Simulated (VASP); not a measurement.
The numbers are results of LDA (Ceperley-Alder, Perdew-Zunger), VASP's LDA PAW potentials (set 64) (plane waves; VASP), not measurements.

The input files of a VASP run:

### KPOINTS
```
Regular mesh
0
Gamma
  10 10 6
0 0 0
```

### INCAR
```
NELM=100   ! most electronic steps
ALGO=Normal
EDIFF=1E-6
PSTRESS=200   ! kbar
LCHARG=.False.
PREC=Accurate
SIGMA=0.1   ! width (eV)
ENCUT=500
SYSTEM=ZrSe2
LASPH=.True.   ! aspherical one-centre terms
ISIF=3   ! ions, shape and volume
IBRION=2   ! conjugate gradients
LWAVE=.False.
ISMEAR=1
LREAL=.False.   ! projection in real space or not
LMAXMIX=4   ! l cut-off of mixed one-centre charges
NSW=40   ! most ionic steps
EDIFFG=-0.02   ! ionic stop
```

### POSCAR
```
ZrSe2
1.0
  1.7601116247  -3.0486032108   0.0000000000
  1.7601116247   3.0486032108   0.0000000000
  0.0000000000   0.0000000000   5.6041905537
Zr Se
1 2
direct
  0.0000000000   0.0000000000   0.0000000000
  0.3333330000   0.6666670000   0.2910555130
  0.6666670000   0.3333330000   0.7089444870
```

POTCAR, in this order: Zr_sv Se (LDA.64 set). Program: vasp_std.

The resulting files:

**OUTCAR**
```
 ion  position               nearest neighbor table
   1  0.000  0.000  0.000-   2 2.61   3 2.61   3 2.61   2 2.61   3 2.61   2 2.61
   2  0.333  0.667  0.291-   1 2.61   1 2.61   1 2.61
   3  0.667  0.333  0.709-   1 2.61   1 2.61   1 2.61
  LATTYP: Found a hexagonal cell.
 ALAT       =     3.5202236390
 C/A-ratio  =     1.5919984434
 Subroutine PRICEL returns:
 Original cell was already a primitive cell.
 Subroutine GETGRP returns: Found 12 space group operations
The static configuration has the point symmetry D_3d.
The dynamic configuration has the point symmetry D_3d.
 Subroutine INISYM returns: Found 12 space group operations
 Subroutine IBZKPT returns following result:
 Found     72 irreducible k-points:

 Following reciprocal coordinates:
            Coordinates               Weight
  0.000000  0.000000  0.000000      1.000000
  0.100000 -0.000000  0.000000      6.000000
  0.200000 -0.000000  0.000000      6.000000
  0.300000  0.000000  0.000000      6.000000
  0.400000 -0.000000  0.000000      6.000000
  0.500000 -0.000000  0.000000      3.000000
  0.100000  0.100000  0.000000      6.000000
  0.200000  0.100000  0.000000     12.000000
  0.300000  0.100000  0.000000     12.000000
  0.400000  0.100000  0.000000     12.000000
  0.200000  0.200000  0.000000      6.000000
  0.300000  0.200000  0.000000     12.000000
  0.400000  0.200000  0.000000      6.000000
  0.300000  0.300000  0.000000      6.000000
  0.000000  0.000000  0.166667      2.000000
  0.100000 -0.000000  0.166667      6.000000
 -0.000000  0.100000  0.166667      6.000000
  0.200000 -0.000000  0.166667      6.000000
 -0.000000  0.200000  0.166667      6.000000
  0.300000  0.000000  0.166667      6.000000
  0.000000  0.300000  0.166667      6.000000
  0.400000 -0.000000  0.166667      6.000000
 -0.000000  0.400000  0.166667      6.000000
  0.500000 -0.000000  0.166667      6.000000
  0.100000  0.100000  0.166667     12.000000
  0.200000  0.100000  0.166667     12.000000
 -0.100000  0.300000  0.166667     12.000000
  0.300000  0.100000  0.166667     12.000000
 -0.100000  0.400000  0.166667     12.000000
  0.400000  0.100000  0.166667     12.000000
 -0.100000  0.500000  0.166667     12.000000
  0.200000  0.200000  0.166667     12.000000
  0.300000  0.200000  0.166667     12.000000
 -0.200000  0.500000  0.166667     12.000000
  0.400000  0.200000  0.166667     12.000000
  0.300000  0.300000  0.166667     12.000000
  0.000000  0.000000  0.333333      2.000000
  0.100000 -0.000000  0.333333      6.000000
 -0.000000  0.100000  0.333333      6.000000
  0.200000 -0.000000  0.333333      6.000000
   k-points           NKPTS =     72   k-points in BZ     NKDIM =     72   number of bands    NBANDS=     16
   number of dos      NEDOS =    301   number of ions     NIONS =      3
   total plane-waves  NPLWV =  32928
   dimension x,y,z NGX =    28 NGY =   28 NGZ =   42
   dimension x,y,z NGXF=    56 NGYF=   56 NGZF=   84
   ions per type =               1   2
   PREC   = accura    normal or accurate (medium, high low for compatibility)
   ISTART =      0    job   : 0-new  1-cont  2-samecut
   ICHARG =      2    charge: 1-file 2-atom 10-const
   ISPIN  =      1    spin polarized calculation?
   LNONCOLLINEAR =      F non collinear calculations
   LSORBIT =      F    spin-orbit coupling
   INIWAV =      1    electr: 0-lowe 1-rand  2-diag
   ENCUT  =  500.0 eV  36.75 Ry    6.06 a.u.   6.42  6.42 10.22*2*pi/ulx,y,z
   NELM   =    100;   NELMIN=  2; NELMDL= -5     # of ELM steps
   EDIFF  = 0.1E-05   stopping-criterion for ELM
   LREAL  =      F    real-space projection
...
```

**OSZICAR**
```
...
DAV:   3    -0.196394878360E+02    0.78216E+00   -0.45183E+00  3352   0.153E+01    0.385E+00
DAV:   4    -0.197044982827E+02   -0.65010E-01   -0.30393E-01  2936   0.343E+00    0.153E+00
DAV:   5    -0.197257606371E+02   -0.21262E-01   -0.92048E-02  3752   0.190E+00    0.102E+00
DAV:   6    -0.197406744771E+02   -0.14914E-01   -0.39988E-02  3872   0.117E+00    0.285E-01
DAV:   7    -0.197408761786E+02   -0.20170E-03   -0.12541E-03  2784   0.324E-01    0.645E-02
DAV:   8    -0.197408499733E+02    0.26205E-04   -0.79179E-05  3072   0.736E-02    0.275E-02
DAV:   9    -0.197408441185E+02    0.58547E-05   -0.99608E-06  3528   0.216E-02    0.109E-02
DAV:  10    -0.197408437722E+02    0.34631E-06   -0.49278E-06  2320   0.161E-02
   2 F= -.13510227E+02 E0= -.13509766E+02  d E =0.374426E+00
       N       E                     dE             d eps       ncg     rms          rms(c)
DAV:   1    -0.226450995577E+02   -0.29043E+01   -0.59634E+01  2632   0.774E+01    0.164E+01
DAV:   2    -0.215206293608E+02    0.11245E+01   -0.63947E+00  3080   0.229E+01    0.603E+00
DAV:   3    -0.210302725132E+02    0.49036E+00   -0.16084E+00  3344   0.887E+00    0.106E+00
DAV:   4    -0.210447097269E+02   -0.14437E-01   -0.17138E-01  3704   0.236E+00    0.111E+00
DAV:   5    -0.210564155280E+02   -0.11706E-01   -0.13254E-02  3528   0.750E-01    0.656E-01
DAV:   6    -0.210682336454E+02   -0.11818E-01   -0.32679E-02  3864   0.100E+00    0.889E-02
DAV:   7    -0.210683348353E+02   -0.10119E-03   -0.81912E-04  2784   0.233E-01    0.640E-02
DAV:   8    -0.210683667037E+02   -0.31868E-04   -0.10424E-04  3808   0.743E-02    0.152E-02
DAV:   9    -0.210683647431E+02    0.19606E-05   -0.56854E-06  2576   0.161E-02    0.806E-03
DAV:  10    -0.210683646555E+02    0.87598E-07   -0.10750E-06  1384   0.104E-02
   3 F= -.14005668E+02 E0= -.14005402E+02  d E =-.121015E+00
       N       E                     dE             d eps       ncg     rms          rms(c)
DAV:   1    -0.210529644575E+02    0.15400E-01   -0.21257E-02  2544   0.140E+00    0.310E-01
DAV:   2    -0.210524700792E+02    0.49438E-03   -0.16603E-03  2544   0.407E-01    0.959E-02
DAV:   3    -0.210523304065E+02    0.13967E-03   -0.51984E-04  3376   0.168E-01    0.325E-02
DAV:   4    -0.210523386329E+02   -0.82264E-05   -0.38722E-05  3456   0.336E-02    0.201E-02
DAV:   5    -0.210523447198E+02   -0.60869E-05   -0.15242E-05  3856   0.193E-02    0.624E-03
DAV:   6    -0.210523457567E+02   -0.10369E-05   -0.28940E-06  2624   0.115E-02    0.172E-03
DAV:   7    -0.210523457898E+02   -0.33049E-07   -0.34568E-07  1224   0.521E-03
   4 F= -.14005871E+02 E0= -.14005600E+02  d E =-.121217E+00
       N       E                     dE             d eps       ncg     rms          rms(c)
DAV:   1    -0.210153655706E+02    0.36980E-01   -0.30599E+00  2336   0.135E+01    0.133E+00
DAV:   2    -0.209972913930E+02    0.18074E-01   -0.15178E-01  2976   0.317E+00    0.583E-01
DAV:   3    -0.209892019963E+02    0.80894E-02   -0.26427E-02  3392   0.133E+00    0.431E-01
DAV:   4    -0.209891762122E+02    0.25784E-04   -0.29518E-03  2864   0.342E-01    0.266E-01
DAV:   5    -0.209892872461E+02   -0.11103E-03   -0.79785E-04  3736   0.158E-01    0.117E-01
DAV:   6    -0.209893483429E+02   -0.61097E-04   -0.23896E-04  3808   0.916E-02    0.245E-02
DAV:   7    -0.209893541435E+02   -0.58006E-05   -0.14272E-05  3648   0.270E-02    0.491E-03
DAV:   8    -0.209893541208E+02    0.22744E-07   -0.88789E-07  1536   0.712E-03
   5 F= -.14048366E+02 E0= -.14047975E+02  d E =-.424953E-01
       N       E                     dE             d eps       ncg     rms          rms(c)
DAV:   1    -0.209265891651E+02    0.62765E-01   -0.28907E+00  2344   0.131E+01    0.130E+00
DAV:   2    -0.209092403320E+02    0.17349E-01   -0.14480E-01  3008   0.309E+00    0.575E-01
DAV:   3    -0.209015126854E+02    0.77276E-02   -0.25436E-02  3400   0.130E+00    0.421E-01
DAV:   4    -0.209014585735E+02    0.54112E-04   -0.29938E-03  2864   0.336E-01    0.263E-01
DAV:   5    -0.209015640969E+02   -0.10552E-03   -0.73462E-04  3752   0.151E-01    0.117E-01
DAV:   6    -0.209016214497E+02   -0.57353E-04   -0.24841E-04  3792   0.921E-02    0.244E-02
DAV:   7    -0.209016271078E+02   -0.56581E-05   -0.13675E-05  3632   0.267E-02    0.480E-03
DAV:   8    -0.209016270842E+02    0.23596E-07   -0.86449E-07  1552   0.686E-03
   6 F= -.14061745E+02 E0= -.14061558E+02  d E =-.558745E-01
       N       E                     dE             d eps       ncg     rms          rms(c)
DAV:   1    -0.209072479298E+02   -0.56208E-02   -0.86355E-03  2344   0.714E-01    0.695E-02
DAV:   2    -0.209071978940E+02    0.50036E-04   -0.43718E-04  3000   0.170E-01    0.326E-02
DAV:   3    -0.209071744584E+02    0.23436E-04   -0.71028E-05  3384   0.691E-02    0.225E-02
DAV:   4    -0.209071743106E+02    0.14781E-06   -0.86208E-06  2912   0.173E-02
   7 F= -.14061786E+02 E0= -.14061598E+02  d E =-.559158E-01
       N       E                     dE             d eps       ncg     rms          rms(c)
DAV:   1    -0.209111885910E+02   -0.40141E-02   -0.44334E-03  2328   0.513E-01    0.481E-02
DAV:   2    -0.209111581677E+02    0.30423E-04   -0.22345E-04  3032   0.122E-01    0.235E-02
DAV:   3    -0.209111458054E+02    0.12362E-04   -0.40491E-05  3424   0.510E-02    0.187E-02
DAV:   4    -0.209111458895E+02   -0.84131E-07   -0.45742E-06  2488   0.127E-02
   8 F= -.14061760E+02 E0= -.14061570E+02  d E =-.558890E-01
       N       E                     dE             d eps       ncg     rms          rms(c)
DAV:   1    -0.209226294715E+02   -0.11484E-01   -0.64641E-02  2320   0.214E+00    0.227E-01
DAV:   2    -0.209218119367E+02    0.81753E-03   -0.63129E-03  2880   0.533E-01    0.102E-01
DAV:   3    -0.209216472316E+02    0.16471E-03   -0.50031E-04  2848   0.131E-01    0.448E-02
DAV:   4    -0.209216031988E+02    0.44033E-04   -0.17351E-04  3552   0.972E-02    0.244E-02
DAV:   5    -0.209216051120E+02   -0.19132E-05   -0.76537E-06  2784   0.224E-02    0.107E-02
DAV:   6    -0.209216055386E+02   -0.42658E-06   -0.25369E-06  2392   0.117E-02
   9 F= -.14062039E+02 E0= -.14061850E+02  d E =-.278904E-03
       N       E                     dE             d eps       ncg     rms          rms(c)
DAV:   1    -0.209212282962E+02    0.37682E-03   -0.93468E-05  2368   0.811E-02    0.891E-03
DAV:   2    -0.209212271125E+02    0.11837E-05   -0.96382E-06  2752   0.210E-02    0.417E-03
DAV:   3    -0.209212268406E+02    0.27189E-06   -0.68563E-07  1224   0.518E-03
  10 F= -.14062039E+02 E0= -.14061851E+02  d E =-.279553E-03
       N       E                     dE             d eps       ncg     rms          rms(c)
DAV:   1    -0.209075702063E+02    0.13657E-01   -0.43263E-02  2384   0.183E+00    0.315E-01
DAV:   2    -0.209069030154E+02    0.66719E-03   -0.26740E-03  2936   0.384E-01    0.119E-01
DAV:   3    -0.209067006681E+02    0.20235E-03   -0.68768E-04  3024   0.221E-01    0.409E-02
DAV:   4    -0.209066971470E+02    0.35211E-05   -0.10356E-04  3328   0.585E-02    0.311E-02
DAV:   5    -0.209067012986E+02   -0.41516E-05   -0.86761E-06  3640   0.183E-02    0.121E-02
DAV:   6    -0.209067027520E+02   -0.14534E-05   -0.84476E-06  3584   0.178E-02    0.349E-03
DAV:   7    -0.209067028132E+02   -0.61226E-07   -0.22060E-07  1280   0.406E-03
  11 F= -.14062151E+02 E0= -.14061982E+02  d E =-.111358E-03
       N       E                     dE             d eps       ncg     rms          rms(c)
DAV:   1    -0.209100131440E+02   -0.33104E-02   -0.21440E-03  2384   0.408E-01    0.702E-02
DAV:   2    -0.209099798563E+02    0.33288E-04   -0.13346E-04  2944   0.859E-02    0.267E-02
DAV:   3    -0.209099696884E+02    0.10168E-04   -0.34316E-05  3008   0.494E-02    0.915E-03
DAV:   4    -0.209099694919E+02    0.19646E-06   -0.51706E-06  2864   0.132E-02
  12 F= -.14062161E+02 E0= -.14061987E+02  d E =-.121344E-03
```

OUTCAR:
```
------------------------ aborting loop because EDIFF is reached ----------------------------------------
  FORCE on cell =-STRESS in cart. coord.  units (eV):
  Direction    XX          YY          ZZ          XY          YZ          ZX
  --------------------------------------------------------------------------------------
  Total        6.8476811      6.8476852      6.8422253      0.0000000      0.0000000      0.0000000
  in kB      199.9962655    199.9963861    199.8369214      0.0000000      0.0000000      0.0000000
  external PRESSURE =      -0.0568090 kB  Pullay stress =     200.0000000 kB
  volume of cell :       54.86
      direct lattice vectors                 reciprocal lattice vectors
     1.693938440 -2.933988328 -0.000000000     0.295170113 -0.170416493  0.000000000
     1.693938440  2.933988328  0.000000000     0.295170113  0.170416493 -0.000000000
     0.000000000  0.000000000  5.518819899     0.000000000 -0.000000000  0.181198158
  FREE ENERGIE OF THE ION-ELECTRON SYSTEM (eV)
  ---------------------------------------------------
  free  energy   TOTEN  =       -20.9099694919 eV

  energy  without entropy=      -20.9094481789  energy(sigma->0) =      -20.90979572
  enthalpy is  TOTEN    =       -14.0621605355 eV   P V=        6.8478089565

 reached required accuracy - stopping structural energy minimisation
```
(Selected blocks of OUTCAR.)

File CONTCAR:
```
ZrSe2
   1.00000000000000
     1.6939384400406554   -2.9339883277851277   -0.0000000000000000
     1.6939384400406554    2.9339883277851277    0.0000000000000000
     0.0000000000000000    0.0000000000000000    5.5188198988506283
  Zr              Se
     1     2
Direct
     0.0000000000000000    0.0000000000000000    0.0000000000000000
     0.3333330000000032    0.6666669999999968    0.3020523933619869
     0.6666669999999968    0.3333330000000032    0.6979476066380131
```

Energy and stress use the plane-wave basis of the starting cell.

The compound is ZrSe2 in the 1T layered structure. This run relaxes it under an external pressure of 20 GPa. Symmetry was kept, so distortions that lower it aren't found.
